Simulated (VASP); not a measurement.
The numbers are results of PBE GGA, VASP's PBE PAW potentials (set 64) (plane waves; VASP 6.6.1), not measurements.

The input files of a VASP run:

### KPOINTS
```
kpoints
0
gamma
5 3 1
```

INCAR:
```
! general
SYSTEM =PbTe(110) slab
PREC   =Normal
ENCUT  =400
LREAL  =F
LASPH  =T

! electronic loop
EDIFF  =1E-5
NELM   =100
NELMIN =4
ALGO   =Normal
LMAXMIX=4

! smearing
ISMEAR =0
SIGMA  =0.05

! functional
GGA    =PE

! ions
IBRION =2
NSW    =120
ISIF   =2
EDIFFG =-0.03

! output
LWAVE  =T
LCHARG =F

! other
LDIPOL =T
IDIPOL =3
DIPOL  =0.5 0.5 0.5
```

**POSCAR**
```
PbTe(110) slab
1.0
  4.6441063815   0.0000000000   0.0000000000
  0.0000000000   6.5677579516   0.0000000000
  0.0000000000   0.0000000000  33.8266364714
Te Pb
8 8
direct
  0.5000000000   0.0000000000   0.3265741927
  0.0000000000   0.5000000000   0.2563179516
  0.5000000000   0.0000000000   0.4660726799
  0.0000000000   0.5000000000   0.3960601516
  0.5000000000   0.0000000000   0.6039398484
  0.0000000000   0.5000000000   0.5339273201
  0.5000000000   0.0000000000   0.7436820484
  0.0000000000   0.5000000000   0.6734258073
  0.0000000000   0.0000000000   0.2657351806
  0.5000000000   0.5000000000   0.3184198639
  0.0000000000   0.0000000000   0.4024616340
  0.5000000000   0.5000000000   0.4595395546
  0.0000000000   0.0000000000   0.5404604454
  0.5000000000   0.5000000000   0.5975383660
  0.0000000000   0.0000000000   0.6815801361
  0.5000000000   0.5000000000   0.7342648194
```

POTCAR, in this order: Te Pb_d (PBE.64 set). Program: vasp_std.

What VASP printed:

OUTCAR:
```
 ion  position               nearest neighbor table
   1  0.500  0.000  0.327-   9 3.10   9 3.10  10 3.30  10 3.30  11 3.46  11 3.46
   2  0.000  0.500  0.256-  10 3.13  10 3.13   9 3.30   9 3.30
   3  0.500  0.000  0.466-  11 3.17  11 3.17  12 3.29  12 3.29  13 3.42  13 3.42
   4  0.000  0.500  0.396-  12 3.16  12 3.16  11 3.29  11 3.29  10 3.51  10 3.51
   5  0.500  0.000  0.604-  13 3.16  13 3.16  14 3.29  14 3.29  15 3.51  15 3.51
   6  0.000  0.500  0.534-  14 3.17  14 3.17  13 3.29  13 3.29  12 3.42  12 3.42
   7  0.500  0.000  0.744-  15 3.13  15 3.13  16 3.30  16 3.30
   8  0.000  0.500  0.673-  16 3.10  16 3.10  15 3.30  15 3.30  14 3.46  14 3.46
   9  0.000  0.000  0.266-   1 3.10   1 3.10   2 3.30   2 3.30
  10  0.500  0.500  0.318-   2 3.13   2 3.13   1 3.30   1 3.30   4 3.51   4 3.51
  11  0.000  0.000  0.402-   3 3.17   3 3.17   4 3.29   4 3.29   1 3.46   1 3.46
  12  0.500  0.500  0.460-   4 3.16   4 3.16   3 3.29   3 3.29   6 3.42   6 3.42
  13  0.000  0.000  0.540-   5 3.16   5 3.16   6 3.29   6 3.29   3 3.42   3 3.42
  14  0.500  0.500  0.598-   6 3.17   6 3.17   5 3.29   5 3.29   8 3.46   8 3.46
  15  0.000  0.000  0.682-   7 3.13   7 3.13   8 3.30   8 3.30   5 3.51   5 3.51
  16  0.500  0.500  0.734-   8 3.10   8 3.10   7 3.30   7 3.30
  LATTYP: Found a simple orthorhombic cell.
 ALAT       =     4.6441063815
 B/A-ratio  =     1.4142135025
 C/A-ratio  =     7.2837772636
 Subroutine PRICEL returns:
 Original cell was already a primitive cell.
 Subroutine GETGRP returns: Found  8 space group operations
The static configuration has the point symmetry C_2v.
...
```

OSZICAR:
```
       N       E                     dE             d eps       ncg     rms          rms(c)
DAV:   1     0.147068021473E+04    0.14707E+04   -0.58426E+04  1320   0.117E+03
DAV:   2     0.104006766769E+03   -0.13667E+04   -0.13358E+04  1336   0.358E+02
DAV:   3    -0.525751966554E+02   -0.15658E+03   -0.15490E+03  1400   0.161E+02
DAV:   4    -0.605048061022E+02   -0.79296E+01   -0.79026E+01  1424   0.420E+01
DAV:   5    -0.608426328872E+02   -0.33783E+00   -0.33768E+00  1504   0.802E+00    0.920E+00
DAV:   6    -0.594373123902E+02    0.14053E+01   -0.25348E+00  1704   0.641E+00    0.627E+00
DAV:   7    -0.594324093984E+02    0.49030E-02   -0.17923E+00  1496   0.420E+00    0.175E+00
DAV:   8    -0.593915069160E+02    0.40902E-01   -0.30514E-01  1408   0.230E+00    0.145E+00
DAV:   9    -0.593978745557E+02   -0.63676E-02   -0.25709E-02  1416   0.522E-01    0.345E-01
DAV:  10    -0.593960363599E+02    0.18382E-02   -0.10516E-02  1504   0.471E-01    0.146E-01
DAV:  11    -0.593965906050E+02   -0.55425E-03   -0.23914E-03  1440   0.123E-01    0.153E-01
DAV:  12    -0.593969879081E+02   -0.39730E-03   -0.37759E-04  1304   0.593E-02    0.834E-02
DAV:  13    -0.593973974866E+02   -0.40958E-03   -0.34042E-04  1096   0.435E-02    0.580E-02
DAV:  14    -0.593975133491E+02   -0.11586E-03   -0.51626E-05  1144   0.256E-02    0.342E-02
DAV:  15    -0.593976541253E+02   -0.14078E-03   -0.41536E-05  1016   0.156E-02    0.220E-02
DAV:  16    -0.593978368944E+02   -0.18277E-03   -0.25028E-05   912   0.156E-02    0.142E-02
DAV:  17    -0.593979192543E+02   -0.82360E-04   -0.66869E-06   840   0.723E-03    0.118E-02
DAV:  18    -0.593980421923E+02   -0.12294E-03   -0.14333E-05   912   0.106E-02    0.807E-03
DAV:  19    -0.593980739476E+02   -0.31755E-04   -0.35181E-06   840   0.524E-03    0.663E-03
DAV:  20    -0.593980836593E+02   -0.97116E-05   -0.63352E-07   768   0.347E-03
   1 F= -.59398084E+02 E0= -.59398084E+02  d E =-.593981E+02
       N       E                     dE             d eps       ncg     rms          rms(c)
DAV:   1    -0.593984233013E+02   -0.34935E-03   -0.10434E-01  1272   0.716E-01    0.364E-02
DAV:   2    -0.593986086846E+02   -0.18538E-03   -0.19372E-03  1424   0.157E-01    0.119E-02
DAV:   3    -0.593986153381E+02   -0.66535E-05   -0.67707E-05  1408   0.328E-02    0.869E-03
DAV:   4    -0.593986169934E+02   -0.16554E-05   -0.38650E-06   720   0.923E-03
   2 F= -.59398617E+02 E0= -.59398617E+02  d E =-.533334E-03
       N       E                     dE             d eps       ncg     rms          rms(c)
DAV:   1    -0.593975501660E+02    0.10652E-02   -0.93724E-01  1264   0.215E+00    0.118E-01
DAV:   2    -0.593994641616E+02   -0.19140E-02   -0.20591E-02  1576   0.545E-01    0.440E-02
DAV:   3    -0.593994633317E+02    0.82989E-06   -0.44285E-04  1720   0.845E-02    0.311E-02
DAV:   4    -0.593994602372E+02    0.30945E-05   -0.28110E-05   960   0.229E-02
   3 F= -.59399460E+02 E0= -.59399460E+02  d E =-.137658E-02
```

### OUTCAR
```
------------------------ aborting loop because EDIFF is reached ----------------------------------------
  FORCE on cell =-STRESS in cart. coord.  units (eV):
  Direction    XX          YY          ZZ          XY          YZ          ZX
  --------------------------------------------------------------------------------------
  Total       -0.2512667     -3.8265501      1.0598513      0.0000000      0.0000000      0.0000000
  in kB       -0.3901822     -5.9420989      1.6458013      0.0000000      0.0000000      0.0000000
  external PRESSURE =      -1.5621599 kB  Pullay stress =       0.0000000 kB
  volume of cell :     1031.76
      direct lattice vectors                 reciprocal lattice vectors
     4.644106382  0.000000000  0.000000000     0.215326678  0.000000000  0.000000000
     0.000000000  6.567757952  0.000000000     0.000000000  0.152258961  0.000000000
     0.000000000  0.000000000 33.826636471     0.000000000  0.000000000  0.029562502
  FREE ENERGIE OF THE ION-ELECTRON SYSTEM (eV)
  ---------------------------------------------------
  free  energy   TOTEN  =       -59.3994602372 eV

  energy  without entropy=      -59.3994602372  energy(sigma->0) =      -59.39946024

 reached required accuracy - stopping structural energy minimisation
```
(Selected blocks of OUTCAR.)

File CONTCAR:
```
PbTe(110) slab
   1.00000000000000
     4.6441063815000003    0.0000000000000000    0.0000000000000000
     0.0000000000000000    6.5677579516000000    0.0000000000000000
     0.0000000000000000    0.0000000000000000   33.8266364714000005
  Te              Pb
     8     8
Direct
     0.5000000000000000    0.0000000000000000    0.3263685917149612
     0.0000000000000000    0.5000000000000000    0.2563925228129389
     0.5000000000000000    0.0000000000000000    0.4658789099423042
     0.0000000000000000    0.5000000000000000    0.3959368863788190
     0.5000000000000000    0.0000000000000000    0.6040631136211809
     0.0000000000000000    0.5000000000000000    0.5341210900576958
     0.5000000000000000    0.0000000000000000    0.7436074771870612
     0.0000000000000000    0.5000000000000000    0.6736314082850389
     0.0000000000000000    0.0000000000000000    0.2656775921489266
     0.5000000000000000    0.5000000000000000    0.3181590398309526
     0.0000000000000000    0.0000000000000000    0.4026107704206867
     0.5000000000000000    0.5000000000000000    0.4595187021400028
     0.0000000000000000    0.0000000000000000    0.5404812978599972
     0.5000000000000000    0.5000000000000000    0.5973892295793132
     0.0000000000000000    0.0000000000000000    0.6818409601690475
     0.5000000000000000    0.5000000000000000    0.7343224078510734
```

**OUTCAR**
```
 val. band max:        0.5081231123   @ k =   0.2000   0.3333   0.0000

 cond. band min:       1.4898459013   @ k =   0.0000   0.3333   0.0000


 Fermi energy:         0.7996957662

 k-point     1 :       0.0000    0.0000    0.0000
  band No.  band energies     occupation
      1     -16.2789      2.00000
      2     -16.2789      2.00000
      3     -16.2654      2.00000
      4     -16.2654      2.00000
      5     -16.2145      2.00000
      6     -16.2145      2.00000
      7     -16.2023      2.00000
      8     -16.2023      2.00000
      9     -16.1966      2.00000
     10     -16.1966      2.00000
     11     -16.1071      2.00000
     12     -16.1069      2.00000
     13     -16.1039      2.00000
     14     -16.1026      2.00000
     15     -16.0934      2.00000
     16     -16.0926      2.00000
     17     -16.0728      2.00000
     18     -16.0726      2.00000
     19     -16.0689      2.00000
     20     -16.0688      2.00000
     21     -16.0066      2.00000
     22     -15.9931      2.00000
     23     -15.9823      2.00000
     24     -15.9788      2.00000
     25     -15.9737      2.00000
     26     -15.9702      2.00000
     27     -15.9674      2.00000
     28     -15.9657      2.00000
     29     -15.9656      2.00000
     30     -15.9608      2.00000
     31     -15.8281      2.00000
     32     -15.8281      2.00000
     33     -15.7858      2.00000
     34     -15.7858      2.00000
     35     -15.7778      2.00000
     36     -15.7777      2.00000
     37     -15.7630      2.00000
     38     -15.7630      2.00000
     39     -15.7501      2.00000
     40     -15.7501      2.00000
     41     -10.9596      2.00000
     42     -10.8038      2.00000
     43     -10.5694      2.00000
     44     -10.2225      2.00000
     45      -9.4846      2.00000
     46      -9.4800      2.00000
     47      -9.3345      2.00000
     48      -9.3163      2.00000
     49      -7.3312      2.00000
     50      -7.1767      2.00000
     51      -6.9023      2.00000
...
```

Unless said otherwise, spin-orbit coupling is left out, though it shifts the bands of the heavy elements here.

The cell is a thin slab with vacuum, built from PbTe (rock salt): (110) face.
